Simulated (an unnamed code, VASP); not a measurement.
# Cross-check of AlH3 between VASP and the unnamed code

Aim: how closely do two programs agree when they are given the same cell, functional and k mesh? The cell is generated by rule, not measured, and may not be a known phase. The cell is taken from a series of runs on this material, whose earlier steps may have relaxed or scaled it; both programs get it as it stands.

Method: plane waves, with VASP 6.6.1 beside it; zone-centre phonons at PBEsol, in the unnamed code.

The structure was built from a prototype and need not be the compound's stable phase.

## 1. Starting point

It takes space group I4/mcm (No. 140, tetragonal). Conventional cell: a = 4.654 Å, b = 4.654 Å, c = 6.846 Å, α = 90.00°, β = 90.00°, γ = 90.00°. Al has 6 H at 1.71 Å nearest. Nearest to H lie 2 Al at 1.71 Å. H has 2 Al at 1.71 Å nearest. Farther neighbours are not listed.

## 2. The unnamed code: zone-centre phonons, PBEsol

The unnamed code runs on its default PAW (the set named soft_2) files.

Second derivatives magnify differences that forces hide, and they need a tight electronic threshold.

Input file input.yaml:

```yaml
crystal:
  lattice:
    - [-2.3269265238, 2.3269265238, 3.4230063558]
    - [2.3269265238, -2.3269265238, 3.4230063558]
    - [2.3269265238, 2.3269265238, -3.4230063558]
  atoms:
    - { symbol: Al, position: [0.0, 0.0, 0.0] }
    - { symbol: Al, position: [0.5, 0.5, 0.0] }
    - { symbol: H, position: [0.25, 0.25, 0.0] }
    - { symbol: H, position: [0.75, 0.75, 0.0] }
    - { symbol: H, position: [0.1774392978, 0.3225607022, 0.5] }
    - { symbol: H, position: [0.8225607022, 0.6774392978, 0.5] }
    - { symbol: H, position: [0.6774392978, 0.1774392978, 0.8548785956] }
    - { symbol: H, position: [0.3225607022, 0.8225607022, 0.1451214044] }
kpoints:
  mp_grid: { grid: [8, 8, 8] }
hamiltonian:
  xc: pbesol
scf:
  occupations: { method: fixed }
output:
  eigenvalues: true
phonons:
  method: dfpt
  dielectric: true
  rigid_motions: translations
  raman: true
```

On the command line:

```
dft run input.yaml --threads 4 --pin off --max-ram 7168MiB --backend cpu --events-out ev --progress --plain --runs-dir out
```

Numbers of over 12 decimals in the logs are rounded to 6 here.

Log:

```text
Engine: dft, aarch64-unknown-linux-gnu
Pseudopotentials: kind: paw
Pseudopotential: Al, paw, valence charge 3, recommended cutoff 420 eV (normal), Al.paw
Pseudopotential: H, paw, valence charge 1, recommended cutoff 420 eV (normal), H.paw
Functional definition: PBEsol
  exchange = pbesol_x
  correlation = pbesol_c
Crystal: 8 atoms, lattice volume = 74.137 Å³
Basis set: ecut = 420 eV, 1435 PW (Γ), exchange–correlation on 64×64×64 points (8 copies of the dense FFT grid, shifted against one another)
Bands: 14, of which v1, the nominal top of the filled ones, is band 6 counted from 1 (5 counted from 0)
Symmetry: 16 space group operations
k-points: 260 of 512 (irreducible under 1 space group operation, time reversal used)
Non-local potential: Al, projectors of the file, l = 0: 2, l = 1: 2, l = 2: 1
Non-local potential: H, projectors of the file, l = 0: 2, l = 1: 1
PAW form: soft (Blöchl's): semilocal exchange-correlation on the pseudo side does not see the compensation charge
PAW frozen core: Al, regenerated for the run's functional, and the local potential with it (the file was generated under x = pbe(κ = 0.804, μ = 0.219515), c = pbe(β = 0.066725))
PAW one-centre angular grid: Al, 110 points (default); XC on 64 Gauss nodes
PAW one-centre angular grid: H, 110 points (default); XC on 64 Gauss nodes
Initial density: superposition of atomic densities (neutral atoms: chi_scale 0, normalization atom), corrected by the library's trained network
Initial wavefunctions: pseudopotential atomic-orbital guess
Functional: x = pbesol(κ = 0.804, μ = 0.123457), c = pbesol(β = 0.046)
SCF iter   1: F=—  HF=-1142.789256 eV  |F-HF|=—  |Δ(HF+E_count)|=         —  Δρ=7.67e-3  dr2=2.90e-2  ethr=1.77e-3  ⟨swp⟩=4.8  Hψ=19113  notcnv=0  defer=1449
preconditioner: auto → none  [insulator: Δε(μ)=0.627 eV  Ē_g=10.914 eV  n_scr=14 (ndim 8)  ℏωp=14.9 eV  f_vac=0.002  ε∞_Penn≈2.9]
SCF iter   2: F=—  HF=-1142.781307 eV  |F-HF|=—  |Δ(HF+E_count)|=   7.95e-3  Δρ=2.61e-3  dr2=3.22e-3  ethr=2.41e-4  ⟨swp⟩=1.9  Hψ=6046  notcnv=0  defer=1341
SCF iter   3: F=—  HF=-1142.780556 eV  |F-HF|=—  |Δ(HF+E_count)|=   7.50e-4  Δρ=1.74e-4  dr2=1.59e-5  ethr=2.69e-5  ⟨swp⟩=3.0  Hψ=5175  notcnv=0  defer=1554
SCF iter   4: F=—  HF=-1142.780572 eV  |F-HF|=—  |Δ(HF+E_count)|=   1.54e-5  Δρ=3.25e-5  dr2=4.82e-7  ethr=1.33e-7  ⟨swp⟩=2.3  Hψ=4567  notcnv=0  defer=676
SCF iter   5: F=—  HF=-1142.780574 eV  |F-HF|=—  |Δ(HF+E_count)|=   2.21e-6  Δρ=5.46e-6  dr2=1.81e-8  ethr=4.01e-9  ⟨swp⟩=2.0  Hψ=4595  notcnv=0  defer=545
SCF iter   6: F=—  HF=-1142.780574 eV  |F-HF|=—  |Δ(HF+E_count)|=   8.30e-8  Δρ=6.81e-7  dr2=2.26e-10  ethr=1.51e-10  ⟨swp⟩=2.0  Hψ=4651  notcnv=0  defer=545
SCF iter   7: F=-1142.780574 eV  HF=-1142.780574 eV  |F-HF|=2.96e-12  |Δ(HF+E_count)|=  1.75e-10  Δρ=3.82e-8  dr2=1.21e-12  ethr=1.00e-12  ⟨swp⟩=11.3  Hψ=25856  notcnv=0
SCF 1 converged in 7 iterations: F = -1142.780574 eV  dr2 = 1.21e-12
  greatest PAW one-centre occupation: 0.391 electrons in one spin orbital (limit 2), on the Al atom at site 1 (counted from 0), in its partial waves of l = 0
NSCF: frozen V_eff on 21 k-points
DFPT response loops at Γ: preconditioner auto → none (the input reference at scf.mixing.eps_inf says where Resta's filter doesn't serve); β = 0.50; Broyden in place of MSR1
── the response to a field inside a basis, on 8×8×8 k-points: an SCF that follows is theirs, and a resumed run solves both again ──
Bands: 7, of which v1, the nominal top of the filled ones, is band 6 counted from 1 (5 counted from 0)
k-points: 56
Initial density: handed on by an earlier stage of this run
Initial wavefunctions: pseudopotential atomic-orbital guess (no wavefunctions were taken with the density)
Eigensolver: Dense (56 Hₖ)
SCF iter   1: F=—  HF=-1142.780853 eV  |F-HF|=—  |Δ(HF+E_count)|=         —  Δρ=2.81e-4  dr2=1.05e-5  ethr=1.00e-1
preconditioner: auto → none  [insulator: Δε(μ)=0.940 eV  Ē_g=7.616 eV  n_scr=14 (ndim 8)  ℏωp=14.9 eV  f_vac=0.002  ε∞_Penn≈4.8]
SCF iter   2: F=—  HF=-1142.780862 eV  |F-HF|=—  |Δ(HF+E_count)|=   8.76e-6  Δρ=1.39e-4  dr2=2.46e-6  ethr=8.74e-8
SCF iter   3: F=—  HF=-1142.780865 eV  |F-HF|=—  |Δ(HF+E_count)|=   3.47e-6  Δρ=6.17e-6  dr2=8.90e-9  ethr=2.05e-8
SCF iter   4: F=-1142.780865 eV  HF=-1142.780865 eV  |F-HF|=7.28e-12  |Δ(HF+E_count)|=   9.80e-9  Δρ=2.45e-7  dr2=3.71e-11  ethr=7.42e-11
SCF 1 converged in 4 iterations: F = -1142.780865 eV  dr2 = 3.71e-11
DFPT response loops at Γ: mixed as the last ones told, above
DFPT response loops at Γ: mixed as the last ones told, above
SCF converged after 7 iterations
Free energy (F): -1142.780574 eV
Harris-Foulkes:  -1142.780574 eV  (|F-HF|=2.96e-12)
Internal energy: -1142.780574 eV  (E = F + TS)
E sigma→0 (E₀):  -1142.780574 eV
Fermi energy:    1.425867 eV
--- Per-component energies (eV) ---
  E_band       = -32.073231
  E_kinetic    = 130.967991
  E_local      = -111.630831  (includes V_loc(G=0)·N_el)
  E_nonlocal   = 28.279964
  E_hartree    = 29.524038
  E_xc         = -132.037672
  E_vxc        = -127.748215  (∫ρ·V_xc dr)
  E_paw        = -912.382260  (= ΣΔE_a)
  E_vpaw       = -10.982411  (= ΣTr[D̂ρ^β])
  E_aug_tail   = -0.007795  (compensation charges beyond the density's cutoff)
  E_ewald      = -175.532286
  E_core_change = 0.038278  (= ΣΔE_core)
[...]
2.68094   -0.39359   -0.00000
         0.39359    2.68094   -0.00000
        -0.00000   -0.00000    2.80623
    site 1:
         2.68094    0.39359    0.00000
        -0.39359    2.68094    0.00000
        -0.00000    0.00000    2.80623
    site 2:
        -0.57003    0.00000   -0.00000
        -0.00000   -0.57003   -0.00000
        -0.00000    0.00000   -1.61876
    site 3:
        -0.57003    0.00000   -0.00000
        -0.00000   -0.57003   -0.00000
         0.00000    0.00000   -1.61876
    site 4:
        -1.05546   -0.42991   -0.00000
        -0.42991   -1.05546   -0.00000
        -0.00000    0.00000   -0.59373
    site 5:
        -1.05546   -0.42991   -0.00000
        -0.42991   -1.05546   -0.00000
        -0.00000    0.00000   -0.59373
    site 6:
        -1.05546    0.42991   -0.00000
         0.42991   -1.05546   -0.00000
         0.00000    0.00000   -0.59373
    site 7:
        -1.05546    0.42991   -0.00000
         0.42991   -1.05546   -0.00000
         0.00000    0.00000   -0.59373
  Z* charge neutrality: 1.299e-3 e pre-enforcement
  solved inside a basis spanned on kpoints, on 8×8×8 k-points transformed towards the longest dipole: ε∞ is read to err by 1.3e-2, Z* by 1.4e-2 e (field_mesh: kpoints solves on kpoints); Z* is corrected for what the basis lacks
  Raman tensors (in the event stream and the table raman_tensors.tsv): an entry may err by 2.1e-3 Å², one of the second-order susceptibility by 4.6e-20 pm/V (basis, points and sum rule); their sum over the sites missed zero by 1.332e-15 Å² ahead of its enforcement
  optical modes at Γ without the LO–TO term, one row a degenerate level:
      ω (cm⁻¹)  modes    IR ((D/Å)²/amu)  static Raman (Å⁴/amu)  depolarisation
       -291.87      2             0.0000                18.7916           0.750
        324.46      2            15.2619                 0.0000               —
        423.92      1             0.0000                 0.0000               —
        510.11      1            64.1428                 0.0000               —
        557.12      2            60.1233                 0.0000               —
        591.66      1             0.0000                 0.0000               —
        673.99      1             0.0000              1240.6445           0.059
        782.76      2            48.9151                 0.0000               —
        829.11      2             0.0000                 0.9660           0.750
        982.08      1             0.0000                 4.2116           0.750
       1565.82      1             0.0000               237.2304           0.750
       1596.16      1             0.0000                 0.0000               —
       1787.44      2           168.3755                 0.0000               —
       1841.97      1           101.5465                 0.0000               —
       2077.99      1             0.0000                 0.0000               —
  optical modes at Γ + LO–TO along q̂ = [1.0000, 0.0000, 0.0000]:
      ω (cm⁻¹)  modes    IR ((D/Å)²/amu)  static Raman (Å⁴/amu)  depolarisation
       -291.87      2             0.0000                18.7916           0.750
        324.46      1             7.6309                 0.0000               —
        353.23      1             1.0947                 0.0000               —
        423.92      1             0.0000                 0.0000               —
        510.11      1            64.1428                 0.0000               —
        557.12      1            30.0616                 0.0000               —
        591.66      1             0.0000                 0.0000               —
        645.61      1             6.8159                 0.0000               —
        673.99      1             0.0000              1240.6445           0.059
        782.76      1            24.4576                 0.0000               —
        829.11      2             0.0000                 0.9660           0.750
        905.86      1            32.3898                 0.0000               —
        982.08      1             0.0000                 4.2116           0.750
       1565.82      1             0.0000               237.2304           0.750
       1596.16      1             0.0000                 0.0000               —
       1787.44      1            84.1877                 0.0000               —
       1841.97      1           101.5465                 0.0000               —
       1955.81      1           106.0375                 0.0000               —
       2077.99      1             0.0000                 0.0000               —
  optical modes at Γ + LO–TO along q̂ = [0.0000, 1.0000, 0.0000]:
      ω (cm⁻¹)  modes    IR ((D/Å)²/amu)  static Raman (Å⁴/amu)  depolarisation
       -291.87      2             0.0000                18.7916           0.750
[...]
673.99      1             0.0000              1240.6445           0.059
[...]
829.11      2             0.0000                 0.9660           0.750
[...]
982.08      1             0.0000                 4.2116           0.750
       1565.82      1             0.0000               237.2304           0.750
[...]
optical modes at Γ + LO–TO along q̂ = [0.0000, 0.0000, 1.0000]:
      ω (cm⁻¹)  modes    IR ((D/Å)²/amu)  static Raman (Å⁴/amu)  depolarisation
       -291.87      2             0.0000                18.7916           0.750
[...]
557.12      2            60.1233                 0.0000               —
        591.66      1             0.0000                 0.0000               —
        673.99      1             0.0000              1240.6445           0.059
        779.89      1            40.2752                 0.0000               —
        782.76      2            48.9151                 0.0000               —
        829.11      2             0.0000                 0.9660           0.750
        982.08      1             0.0000                 4.2116           0.750
       1565.82      1             0.0000               237.2304           0.750
       1596.16      1             0.0000                 0.0000               —
       1787.44      2           168.3755                 0.0000               —
       2040.98      1           125.4142                 0.0000               —
       2077.99      1             0.0000                 0.0000               —
```

Elapsed: 62 s, on 4 threads of Arm Neoverse V2, shared host; peak memory 1.1 GiB.

In the SCF lines HF is the Harris–Foulkes energy and dr2 the Hartree energy of the density residual, in eV; the loop may stop once dr2 is under the threshold and the program's other checks hold. Hψ counts applications of the Hamiltonian.

(Continued in part 2 of 3.)

[Lines on the potential files, build, host, timing and source positions are cut from VASP's logs without a mark.]

[Logs are printed without paths, hosts, clocks, repeated set-up lines and the standing remarks that a program may print on its own settings, such as how far it seeks lower states.]

[Hosts, paths, dates, database ids (printed as entryN), source tags and the programs' standing remarks are cut or masked in the printed files.]
